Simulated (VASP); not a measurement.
# AlTlO2 (P4/mmm) in VASP: settings compared, part 2 of 2

VASP 6.6.1. Earlier steps stand in the parts before.

## Step 3: Single point, PBE

This run uses another cell than the first one, of 14.09 Å³/atom, 0.976 times its volume.

File INCAR:

```
SYSTEM = AlTlO2
PREC = Accurate
ENCUT = 520
EDIFF = 1E-7
ISMEAR = -1
SIGMA = 0.02
LREAL = .False.
LASPH = .True.
NELM = 100
ALGO = Normal
ISIF = 2
LWAVE = .False.
LCHARG = .False.
GGA = PE
NBANDS = 22
```

File KPOINTS:

```
Automatic mesh
0
Gamma
  8 8 6
  0 0 0
```

File POSCAR:

```
AlTlO2
1.0
    3.3949716501      0.0000000000      0.0000000000
    0.0000000000      3.3949716501      0.0000000000
    0.0000000000      0.0000000000      4.8915014832
Tl O Al
1 2 1
Direct
    0.0000000000      0.0000000000      0.0000000000
    0.0000000000      0.0000000000      0.5000000000
    0.5000000000      0.5000000000      0.0000000000
    0.5000000000      0.5000000000      0.5000000000
```

Potentials or basis: VASP PAW PBE potentials, release 64 (Tl_d, O, Al).

Command:

```console
cat potpaw_PBE.64/Tl_d/POTCAR potpaw_PBE.64/O/POTCAR potpaw_PBE.64/Al/POTCAR > POTCAR
mpirun -np 1 vasp_std > vasp.out
```

OUTCAR:

```text
SYSTEM = AlTlO2
   PREC = Accurate
   ENCUT = 520
   EDIFF = 1E-7
   ISMEAR = -1
   LREAL = .False.
   LASPH = .True.
   NELM = 100
   ISIF = 2
   GGA = PE

 ion  position               nearest neighbor table
   1  0.000  0.000  0.000-   3 2.40   3 2.40   3 2.40   3 2.40   2 2.45   2 2.45   4 3.43   4 3.43
                             4 3.43   4 3.43   4 3.43   4 3.43   4 3.43   4 3.43
   2  0.000  0.000  0.500-   4 2.40   4 2.40   4 2.40   4 2.40   1 2.45   1 2.45
   3  0.500  0.500  0.000-   1 2.40   1 2.40   1 2.40   1 2.40   4 2.45   4 2.45
   4  0.500  0.500  0.500-   2 2.40   2 2.40   2 2.40   2 2.40   3 2.45   3 2.45   1 3.43   1 3.43
                             1 3.43   1 3.43   1 3.43   1 3.43   1 3.43   1 3.43

  LATTYP: Found a simple tetragonal cell.
 ALAT       =     3.3949716501
 C/A-ratio  =     1.4408077555

  Lattice vectors:

 A1 = (   3.3949716501,   0.0000000000,   0.0000000000)
 A2 = (   0.0000000000,   3.3949716501,   0.0000000000)
 A3 = (   0.0000000000,   0.0000000000,   4.8915014832)

Analysis of symmetry for initial positions (statically):
=====================================================================
 Subroutine PRICEL returns:
 Original cell was already a primitive cell.

 Routine SETGRP: Setting up the symmetry group for a
 simple tetragonal supercell.

 Subroutine GETGRP returns: Found 16 space group operations
 (whereof 16 operations were pure point group operations)
 out of a pool of 16 trial point group operations.

The static configuration has the point symmetry D_4h.

Analysis of symmetry for dynamics (positions and initial velocities):
=====================================================================
 Subroutine PRICEL returns:
 Original cell was already a primitive cell.

 Routine SETGRP: Setting up the symmetry group for a
 simple tetragonal supercell.

 Subroutine GETGRP returns: Found 16 space group operations
 (whereof 16 operations were pure point group operations)
 out of a pool of 16 trial point group operations.

The dynamic configuration has the point symmetry D_4h.

 Subroutine INISYM returns: Found 16 space group operations
 (whereof 16 operations are pure point group operations),
 and found     1 'primitive' translations

----------------------------------------------------------------------------------------

                                     Primitive cell

  volume of cell :      56.3786

  direct lattice vectors                    reciprocal lattice vectors
     3.394971650  0.000000000  0.000000000     0.294553270  0.000000000  0.000000000
     0.000000000  3.394971650  0.000000000     0.000000000  0.294553270  0.000000000
     0.000000000  0.000000000  4.891501483     0.000000000  0.000000000  0.204436205

  length of vectors
     3.394971650  3.394971650  4.891501483     0.294553270  0.294553270  0.204436205

  position of ions in fractional coordinates (direct lattice)
     0.000000000  0.000000000  0.000000000
     0.000000000  0.000000000  0.500000000
     0.500000000  0.500000000  0.000000000
     0.500000000  0.500000000  0.500000000

  ion indices of the primitive-cell ions
   primitive index   ion index
                 1           1
                 2           2
                 3           3
                 4           4

----------------------------------------------------------------------------------------

 KPOINTS: Automatic mesh

Automatic generation of k-mesh.
 Grid dimensions read from file:
 generate k-points for:    8    8    6

 Generating k-lattice:

  Cartesian coordinates                     Fractional coordinates (reciprocal lattice)
     0.036819159  0.000000000  0.000000000     0.125000000  0.000000000  0.000000000
     0.000000000  0.036819159  0.000000000     0.000000000  0.125000000  0.000000000
     0.000000000  0.000000000  0.034072701     0.000000000  0.000000000  0.166666667

  Length of vectors
     0.036819159  0.036819159  0.034072701

  Shift w.r.t. Gamma in fractional coordinates (k-lattice)
     0.000000000  0.000000000  0.000000000

 Subroutine IBZKPT returns following result:
 ===========================================

 Found     60 irreducible k-points:

 Following reciprocal coordinates:
            Coordinates               Weight
  0.000000  0.000000  0.000000      1.000000
  0.125000  0.000000  0.000000      4.000000
  0.250000  0.000000  0.000000      4.000000
  0.375000  0.000000  0.000000      4.000000
  0.500000  0.000000  0.000000      2.000000
  0.125000  0.125000  0.000000      4.000000
[... 16 lines left out ...]
  0.375000  0.125000  0.166667     16.000000
  0.500000  0.125000  0.166667      8.000000
 [... further k-points ...]
   k-points           NKPTS =     60   k-points in BZ     NKDIM =     60   number of bands    NBANDS=     22
   number of dos      NEDOS =    301   number of ions     NIONS =      4
   total plane-waves  NPLWV =  28224
   dimension x,y,z NGX =    28 NGY =   28 NGZ =   36
   dimension x,y,z NGXF=    56 NGYF=   56 NGZF=   72
   ions per type =               1   2   1
   NGX,Y,Z   is equivalent  to a cutoff of  13.71, 13.71, 12.24 a.u.
   NGXF,Y,Z  is equivalent  to a cutoff of  27.42, 27.42, 24.47 a.u.
 SYSTEM =  AlTlO2
   PREC   = accura    normal or accurate (medium, high low for compatibility)
   ISTART =      0    job   : 0-new  1-cont  2-samecut
   ICHARG =      2    charge: 1-file 2-atom 10-const
   ISPIN  =      1    spin polarized calculation?
   LNONCOLLINEAR =      F non collinear calculations
   LSORBIT =      F    spin-orbit coupling
   LASPH  =      T    aspherical Exc in radial PAW
   ENCUT  =  520.0 eV  38.22 Ry    6.18 a.u.   6.31  6.31  9.09*2*pi/ulx,y,z
   NELM   =    100;   NELMIN=  2; NELMDL= -5     # of ELM steps
   EDIFF  = 0.1E-06   stopping-criterion for ELM
   LREAL  =      F    real-space projection
   EDIFFG = 0.1E-05   stopping-criterion for IOM
   NSW    =      0    number of steps for IOM
   IBRION =     -1    ionic relax: 0-MD 1-quasi-New 2-CG
   NFREE  =      0    steps in history (QN), initial steepest desc. (CG)
   ISIF   =      2    stress and relaxation
   ISYM   =      2    0-nonsym 1-usesym 2-fastsym
   POTIM  = 0.5000    time-step for ionic-motion
   TEBEG  =    0.0;   TEEND  =   0.0 temperature during run
   PSTRESS=    0.0 pullay stress
   NELECT =      28.0000    total number of electrons
   NUPDOWN=      -1.0000    fix difference up-down
   EMIN   =  10.00;   EMAX   =-10.00  energy-range for DOS
   EFERMI =   0.00;   METHOD = LEGACY
   ISMEAR =    -1;   SIGMA  =   0.02  broadening in eV -4-tet -1-fermi 0-gaus
   EFERMI_NEDOS =   21; number of points for ismear=-14 and -15
   IALGO  =     38    algorithm
   IMIX   =      4    mixing-type and parameters
     AMIX     =   0.40;   BMIX     =  1.00
     AMIX_MAG =   1.60;   BMIX_MAG =  1.00
  volume/ion in A,a.u.               =      14.09        95.12
  Fermi-wavevector in a.u.,A,eV,Ry     =   1.296451  2.449937 22.868461  1.680784
  Thomas-Fermi vector in A             =   2.427906
   LORBIT       =      0    0 simple, 1 ext, 2 COOP (PROOUT), +10 PAW based schemes
   GGA     = PE    functional components
   LHFCALC =     F    Hartree Fock is set to
   AEXX    =    0.0000 exact exchange contribution
   IVDW    =     0    specifies the selected vdW correction
   LEPSILON=     F    determine dielectric tensor
   LRPA    =     F    only Hartree local field effects (RPA)
 non-spin polarized calculation
  energy-cutoff  :      520.00
  volume of cell :       56.38
 maximum number of plane-waves:      1536
 NGX is ok and might be reduce to    28
   NGX = 13   NGY = 13   NGZ = 19

 number of electron      27.9999985 magnetization

 Free energy of the ion-electron system (eV)
  ---------------------------------------------------
  ext. energy  EPLUGINS =         0.00000000
  ---------------------------------------------------
  free energy    TOTEN  =       -18.41312810 eV

  energy without entropy =      -18.41014292  energy(sigma->0) =      -18.41163551

 E-fermi :   7.5000     XC(G=0): -10.8445

 val. band max:        7.4702151622   @ k =   0.5000   0.2500   0.1667
 cond. band min:       7.5044319338   @ k =   0.2500   0.1250   0.0000
 fundamental gap:      0.0342167716
 Fermi energy:         7.5000177590

 k-point     1 :       0.0000    0.0000    0.0000
  band No.  band energies     occupation
      1     -12.1851      2.00000
      2     -11.5149      2.00000
      3      -4.2824      2.00000
      4      -3.7480      2.00000
      5      -3.7480      2.00000
      6      -3.6373      2.00000
[... 574 lines left out ...]
      6      -3.7671      2.00000
[... 14 lines left out ...]
     21      15.5626      0.00000
     22      18.0033      0.00000

 [... further k-points ...]
[... 5 lines left out ...]
  --------------------------------------------------------------------------------------
  -------------------------------------------------------------------------------------
  Total        1.1227548      1.1227548      0.7038671      0.0000000      0.0000000      0.0000000
  in kB       31.9066341     31.9066341     20.0026132      0.0000000      0.0000000      0.0000000
  external PRESSURE =      27.9386271 kB  Pullay stress =       0.0000000 kB

 VOLUME and BASIS-vectors are now :
 -----------------------------------------------------------------------------
  energy-cutoff  :      520.00
  volume of cell :       56.38
      direct lattice vectors                 reciprocal lattice vectors
     3.394971650  0.000000000  0.000000000     0.294553270  0.000000000  0.000000000
     0.000000000  3.394971650  0.000000000     0.000000000  0.294553270  0.000000000
     0.000000000  0.000000000  4.891501483     0.000000000  0.000000000  0.204436205

 POSITION                                       TOTAL-FORCE (eV/Angst)
 -----------------------------------------------------------------------------------
      0.00000      0.00000      0.00000         0.000000      0.000000      0.000000
      0.00000      0.00000      2.44575         0.000000      0.000000      0.000000
      1.69749      1.69749      0.00000         0.000000      0.000000      0.000000
      1.69749      1.69749      2.44575         0.000000      0.000000      0.000000
 -----------------------------------------------------------------------------------
    total drift:                               -0.000000      0.000000     -0.000000

  FREE ENERGIE OF THE ION-ELECTRON SYSTEM (eV)
  ---------------------------------------------------
  free  energy   TOTEN  =       -18.4131280977 eV

  energy  without entropy=      -18.4101429207  energy(sigma->0) =      -18.41163551
```

OSZICAR:

```text
N       E                     dE             d eps       ncg     rms          rms(c)
DAV:   1     0.142158507098E+03    0.14216E+03   -0.14531E+04  2704   0.118E+03
DAV:   2    -0.143713157921E+02   -0.15653E+03   -0.14898E+03  3220   0.276E+02
DAV:   3    -0.216315905181E+02   -0.72603E+01   -0.72168E+01  3024   0.559E+01
DAV:   4    -0.216758249334E+02   -0.44234E-01   -0.44230E-01  2940   0.503E+00
DAV:   5    -0.216762745608E+02   -0.44963E-03   -0.44963E-03  3062   0.523E-01    0.134E+01
DAV:   6    -0.188121610719E+02    0.28641E+01   -0.18853E+01  2790   0.295E+01    0.108E+01
DAV:   7    -0.184732722876E+02    0.33889E+00   -0.26279E+00  2820   0.873E+00    0.564E+00
DAV:   8    -0.184695849809E+02    0.36873E-02   -0.97008E-01  2894   0.513E+00    0.305E+00
DAV:   9    -0.184118126064E+02    0.57772E-01   -0.30942E-01  3010   0.289E+00    0.395E-01
DAV:  10    -0.184131557880E+02   -0.13432E-02   -0.20374E-02  2760   0.839E-01    0.231E-01
DAV:  11    -0.184131407938E+02    0.14994E-04   -0.16718E-03  3030   0.266E-01    0.106E-01
DAV:  12    -0.184131252017E+02    0.15592E-04   -0.57667E-04  3080   0.129E-01    0.218E-02
DAV:  13    -0.184131290430E+02   -0.38413E-05   -0.65380E-05  2874   0.454E-02    0.103E-02
DAV:  14    -0.184131285483E+02    0.49467E-06   -0.33731E-06  3106   0.118E-02    0.512E-03
DAV:  15    -0.184131282957E+02    0.25264E-06   -0.78299E-07  2886   0.673E-03    0.198E-03
DAV:  16    -0.184131281657E+02    0.12998E-06   -0.50567E-08  1554   0.141E-03    0.942E-04
DAV:  17    -0.184131280977E+02    0.67983E-07   -0.50794E-08  1494   0.156E-03
   1 F= -.18413128E+02 E0= -.18411636E+02  d E =-.298518E-02
```

stdout:

```text
POSCAR found type information on POSCAR TlO Al
 POSCAR found :  3 types and       4 ions
 scaLAPACK will be used
 LDA part: xc-table for (Slater+PW92), standard interpolation
 POSCAR, INCAR and KPOINTS ok, starting setup
 FFT: planning ... GRIDC
 FFT: planning ... GRID_SOFT
 FFT: planning ... GRID
 WAVECAR not read
 entering main loop
```

Wall time 40 s (1 thread of Intel Xeon 6975P-C (Granite Rapids), shared host); peak memory 0.22 GiB.

What came out:

```
Free energy            : -18.4131 eV
Pressure               : 2.8 GPa
Band gap on the k mesh : none (metal or under the smearing width)
```

Spin-orbit coupling is left out, which matters for the levels of Tl.
